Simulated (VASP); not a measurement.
Data:

```yaml
crystal:
  lattice:
    - [0.00000, 3.26117, 3.26117]
    - [3.26117, 0.00000, 3.26117]
    - [3.26117, 3.26117, 0.00000]
  atoms:
    - { symbol: Sn, position: [0.00000, 0.00000, 0.00000] }
    - { symbol: Sn, position: [0.25000, 0.25000, 0.25000] }
```

Computed with MS2 meta-GGA, VASP's PBE PAW potentials (set 64) (plane waves; VASP 6.6.1). Settings: 520 eV cut-off, 11×11×11 Γ-centred mesh, tetrahedra with Blöchl corrections, potentials Sn_d.

Unless said otherwise, spin-orbit coupling is left out, though it shifts the bands of the heavy elements here.

Task: Predict the energy per atom (σ→0), band gap (over mesh and band path) with the smallest direct gap where there is one.

Result: 
| Quantity | Result |
|---|---|
| band gap (over mesh and band path) | none (metal, semimetal or under 0.01 eV) |
| energy per atom (σ→0) | -0.320 eV/atom |

Only differences to runs with the same potentials and settings are physical.

The compound is Sn in the diamond structure, grey tin, stable below 13 °C. It was relaxed first.
